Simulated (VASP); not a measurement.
# Ta3Si3N (P6/mmm) in VASP: notebook, part 2 of 2

VASP 6.6.1. The steps go on from the part before.

## Step 3: Relaxation of cell and atoms, PBE

This run uses another cell than the first one, of 15.59 Å³/atom, 0.832 times its volume.

Contents of INCAR:

```
SYSTEM = Ta3Si3N
ALGO = Fast
EDIFF = 1E-4
EDIFFG = -0.08
ENCUT = 520
GGA = PE
IBRION = 2
ISIF = 3
ISMEAR = 0
KPAR = 2
LASPH = .True.
LCHARG = .False.
LREAL = .False.
LWAVE = .False.
NELM = 60
NSW = 24
PREC = Normal
SIGMA = 0.15
```

Contents of KPOINTS:

```
k-points
0
Gamma
  3 3 3
  0 0 0
```

Contents of POSCAR:

```
Ta3Si3N
1.0
    4.7792390200      0.0000000000      0.0000000000
    0.0000000000      4.7792390200      0.0000000000
    0.0000000000      0.0000000000      4.7792390200
Ta Si N
3 3 1
Direct
    0.5000000000      0.0000000000      0.0000000000
    0.0000000000      0.5000000000      0.0000000000
    0.0000000000      0.0000000000      0.5000000000
    0.0000000000      0.5000000000      0.5000000000
    0.5000000000      0.0000000000      0.5000000000
    0.5000000000      0.5000000000      0.0000000000
    0.0000000000      0.0000000000      0.0000000000
```

Potentials or basis: VASP PAW PBE potentials, release 64 (Ta_pv, Si, N).

Launch:

```bash
cat potpaw_PBE.64/Ta_pv/POTCAR potpaw_PBE.64/Si/POTCAR potpaw_PBE.64/N/POTCAR > POTCAR
mpirun -np 2 vasp_std > vasp.out
```

OUTCAR:

```text
SYSTEM = Ta3Si3N
   EDIFF = 1E-4
   EDIFFG = -0.08
   ENCUT = 520
   GGA = PE
   IBRION = 2
   ISIF = 3
   ISMEAR = 0
   LASPH = .True.
   LREAL = .False.
   NELM = 60
   NSW = 24
   PREC = Normal

 ion  position               nearest neighbor table
   1  0.500  0.000  0.000-   5 2.39   6 2.39   7 2.39   5 2.39   6 2.39   7 2.39   3 3.38   2 3.38
                             2 3.38   2 3.38   3 3.38   3 3.38   3 3.38   2 3.38
   2  0.000  0.500  0.000-   4 2.39   6 2.39   7 2.39   4 2.39   7 2.39   6 2.39   3 3.38   1 3.38
                             3 3.38   1 3.38   3 3.38   1 3.38   3 3.38   1 3.38
   3  0.000  0.000  0.500-   4 2.39   5 2.39   7 2.39   7 2.39   4 2.39   5 2.39   2 3.38   2 3.38
                             2 3.38   1 3.38   2 3.38   1 3.38   1 3.38   1 3.38
   4  0.000  0.500  0.500-   2 2.39   3 2.39   2 2.39   3 2.39
   5  0.500  0.000  0.500-   1 2.39   3 2.39   1 2.39   3 2.39
   6  0.500  0.500  0.000-   1 2.39   2 2.39   1 2.39   2 2.39
   7  0.000  0.000  0.000-   1 2.39   2 2.39   3 2.39   3 2.39   2 2.39   1 2.39

  LATTYP: Found a simple cubic cell.
 ALAT       =     4.7792390200

  Lattice vectors:

 A1 = (   4.7792390200,   0.0000000000,   0.0000000000)
 A2 = (   0.0000000000,   4.7792390200,   0.0000000000)
 A3 = (   0.0000000000,   0.0000000000,   4.7792390200)

Analysis of symmetry for initial positions (statically):
=====================================================================
 Subroutine PRICEL returns:
[... 158 lines left out ...]
  ext. energy  EPLUGINS =         0.00000000
  ---------------------------------------------------
  free energy    TOTEN  =       -57.69121107 eV

  energy without entropy =      -57.68558124  energy(sigma->0) =      -57.68839616

------------------------ aborting loop because EDIFF is reached ----------------------------------------

  FORCE on cell =-STRESS in cart. coord.  units (eV):
  Direction    XX          YY          ZZ          XY          YZ          ZX
  --------------------------------------------------------------------------------------
  -------------------------------------------------------------------------------------
  Total        9.9602117      9.9602117      9.9602117      0.0000000     -0.0000000      0.0000000
  in kB      146.1850285    146.1850285    146.1850285      0.0000000     -0.0000000      0.0000000
  external PRESSURE =     146.1850285 kB  Pullay stress =       0.0000000 kB
[... 69 lines left out ...]
--------------------------------------- Ionic step        3  -------------------------------------------

 number of electron      50.0000030 magnetization

 Free energy of the ion-electron system (eV)
  ---------------------------------------------------
  ext. energy  EPLUGINS =         0.00000000
  ---------------------------------------------------
  free energy    TOTEN  =       -58.08479605 eV

  energy without entropy =      -58.07058568  energy(sigma->0) =      -58.07769086

 E-fermi :   6.4914     XC(G=0): -11.2043

 val. band max:        6.3153899746   @ k =   0.3333   0.0000   0.0000
 cond. band min:       6.6700549490   @ k =   0.0000   0.0000   0.0000
 fundamental gap:      0.3546649744
 Fermi energy:         6.4913916910

 k-point     1 :       0.0000    0.0000    0.0000
  band No.  band energies     occupation
      1     -28.9152      2.00000
      2     -28.9152      2.00000
      3     -28.9152      2.00000
      4     -28.5675      2.00000
      5     -28.5675      2.00000
      6     -28.5675      2.00000
[... 155 lines left out ...]
  FREE ENERGIE OF THE ION-ELECTRON SYSTEM (eV)
  ---------------------------------------------------
  free  energy   TOTEN  =       -58.0847960494 eV

  energy  without entropy=      -58.0705856759  energy(sigma->0) =      -58.07769086

 reached required accuracy - stopping structural energy minimisation
```

OSZICAR:

```text
N       E                     dE             d eps       ncg     rms          rms(c)
DAV:   1     0.403154136234E+03    0.40315E+03   -0.26134E+04   240   0.162E+03
DAV:   2    -0.391193715796E+02   -0.44227E+03   -0.43317E+03   280   0.427E+02
DAV:   3    -0.614408471766E+02   -0.22321E+02   -0.21776E+02   320   0.802E+01
[... 29 lines left out ...]
RMM:   5    -0.580825393365E+02    0.16739E-01   -0.19166E-01   246   0.232E+00    0.463E-01
RMM:   6    -0.580840982484E+02   -0.15589E-02   -0.28017E-02   268   0.107E+00    0.364E-01
RMM:   7    -0.580846302490E+02   -0.53200E-03   -0.11561E-02   268   0.523E-01    0.235E-01
RMM:   8    -0.580847797442E+02   -0.14950E-03   -0.17067E-03   249   0.269E-01    0.356E-02
RMM:   9    -0.580847960494E+02   -0.16305E-04   -0.83643E-04   210   0.136E-01
   3 F= -.58084796E+02 E0= -.58077691E+02  d E =-.393585E+00
```

CONTCAR:

```text
Ta3Si3N
   1.00000000000000
     4.9143883017929202    0.0000000000000000    0.0000000000000000
     0.0000000000000000    4.9143883017929202    0.0000000000000000
    -0.0000000000000000   -0.0000000000000000    4.9143883017929202
  Ta              Si              N
     3     3     1
Direct
     0.5000000000000000    0.0000000000000000    0.0000000000000000
     0.0000000000000000    0.5000000000000000    0.0000000000000000
     0.0000000000000000    0.0000000000000000    0.5000000000000000
     0.0000000000000000    0.5000000000000000    0.5000000000000000
     0.5000000000000000    0.0000000000000000    0.5000000000000000
     0.5000000000000000    0.5000000000000000    0.0000000000000000
     0.0000000000000000    0.0000000000000000    0.0000000000000000

  0.00000000E+00  0.00000000E+00  0.00000000E+00
  0.00000000E+00  0.00000000E+00  0.00000000E+00
  0.00000000E+00  0.00000000E+00  0.00000000E+00
  0.00000000E+00  0.00000000E+00  0.00000000E+00
  0.00000000E+00  0.00000000E+00  0.00000000E+00
  0.00000000E+00  0.00000000E+00  0.00000000E+00
  0.00000000E+00  0.00000000E+00  0.00000000E+00
```

It took 24 s on 2 MPI ranks of Intel Xeon Platinum 8259CL at 2.50GHz (Skylake/Cascade Lake), shared host; peak memory 0.15 GiB.

What came out:

```
Free energy                            : -58.0848 eV
Relaxed volume                         : 16.96 Å³/atom
Relaxed cell                           : a = 4.914 Å, b = 4.914 Å, c = 4.914 Å, α = 90.00°, β = 90.00°, γ = 90.00°
Space group after relaxing (to 0.05 Å) : Pm-3m (No. 221)
Energy gained by relaxing              : 56.2 meV/atom
Ionic steps                            : 3
Pressure after relaxing                : -0.4 GPa
Band gap on the k mesh                 : none (metal or under the smearing width)
```

The path:
| step | energy change (eV) | largest force (eV/Å) | pressure (GPa) | volume (Å³) |
| --- | --- | --- | --- | --- |
| 1 | 0.0000 | 0.0000 | 14.62 | 109.16 |
| 2 | 0.3295 | 0.0000 | -14.16 | 133.22 |
| 3 | -0.3936 | 0.0000 | -0.41 | 118.69 |

Final structure:
```cif
data_structure
_symmetry_space_group_name_H-M 'P 1'
_symmetry_Int_Tables_number 1
_cell_length_a 4.9144
_cell_length_b 4.9144
_cell_length_c 4.9144
_cell_angle_alpha 90.000
_cell_angle_beta 90.000
_cell_angle_gamma 90.000
_cell_volume 118.69
loop_
_atom_site_label
_atom_site_type_symbol
_atom_site_fract_x
_atom_site_fract_y
_atom_site_fract_z
_atom_site_occupancy
Ta1 Ta 0.50000 0.00000 0.00000 1
Ta2 Ta 0.00000 0.50000 0.00000 1
Ta3 Ta 0.00000 0.00000 0.50000 1
Si1 Si 0.00000 0.50000 0.50000 1
Si2 Si 0.50000 0.00000 0.50000 1
Si3 Si 0.50000 0.50000 0.00000 1
N1 N 0.00000 0.00000 0.00000 1
```

Levels at points of the mesh, in eV from the Fermi level:
```
           k point  band 21  band 22  band 23  band 24  band 25  band 26  band 27  band 28  band 29  band 30
(0.00, 0.00, 0.00)    -1.74    -1.74    -0.19    -0.19    -0.19     0.18     0.18     0.47     0.47     0.47
```

Caveat: the k mesh is coarse (spacing up to 0.44 Å⁻¹), so the values aren't converged; the relaxation stopped at a loose force limit of 0.08 eV/Å, so its end isn't a converged minimum. The run has no spin-orbit coupling, so splittings on Ta are missing.

## Step 4: Relaxation of cell and atoms, PBE

This run uses another cell than the first one, of 16.76 Å³/atom, 0.894 times its volume.

INCAR is that of step 3.

KPOINTS is that of step 3.

Contents of POSCAR:

```
Ta3Si3N
1.0
    4.8953580300      0.0000000000      0.0000000000
    0.0000000000      4.8953580300      0.0000000000
    0.0000000000      0.0000000000      4.8953580300
Ta Si N
3 3 1
Direct
    0.0000000000      0.5000000000      0.5000000000
    0.5000000000      0.0000000000      0.5000000000
    0.5000000000      0.5000000000      0.0000000000
    0.5000000000      0.0000000000      0.0000000000
    0.0000000000      0.5000000000      0.0000000000
    0.0000000000      0.0000000000      0.5000000000
    0.5000000000      0.5000000000      0.5000000000
```

Launch:

```bash
cat potpaw_PBE.64/Ta_pv/POTCAR potpaw_PBE.64/Si/POTCAR potpaw_PBE.64/N/POTCAR > POTCAR
mpirun -np 2 vasp_std > vasp.out
```

It took 24 s on 2 MPI ranks of Intel Xeon Platinum 8259CL at 2.50GHz (Skylake/Cascade Lake), shared host; peak memory 0.16 GiB.

It converged, with:

```
Free energy                            : -58.0879 eV
Relaxed volume                         : 16.92 Å³/atom
Relaxed cell                           : a = 4.911 Å, b = 4.911 Å, c = 4.911 Å, α = 90.00°, β = 90.00°, γ = 90.00°
Space group after relaxing (to 0.05 Å) : Pm-3m (No. 221)
Energy gained by relaxing              : 0.7 meV/atom
Ionic steps                            : 3
Pressure after relaxing                : -0.1 GPa
Band gap on the k mesh                 : none (metal or under the smearing width)
```

The path:
```csv
step,energy change (eV),largest force (eV/Å),pressure (GPa),volume (Å³)
1,0.0000,0.0000,1.45,117.31
2,0.0037,0.0000,-1.82,119.92
3,-0.0051,0.0000,-0.07,118.42
```

Final structure:
```
CELL_PARAMETERS angstrom
4.91070 0.00000 0.00000
0.00000 4.91070 0.00000
0.00000 0.00000 4.91070
ATOMIC_POSITIONS crystal
Ta 0.00000 0.50000 0.50000
Ta 0.50000 0.00000 0.50000
Ta 0.50000 0.50000 0.00000
Si 0.50000 0.00000 0.00000
Si 0.00000 0.50000 0.00000
Si 0.00000 0.00000 0.50000
N 0.50000 0.50000 0.50000
```

Levels at points of the mesh, in eV from the Fermi level:
```tsv
k point	band 23	band 24	band 25	band 26	band 27	band 28
(0.00, 0.00, 0.00)	-0.20	-0.20	-0.20	0.18	0.18	0.48
```

Caveat: the k mesh is coarse (spacing up to 0.43 Å⁻¹), so the values aren't converged; the relaxation stopped at a loose force limit of 0.08 eV/Å, so its end isn't a converged minimum. The run has no spin-orbit coupling, so splittings on Ta are missing.
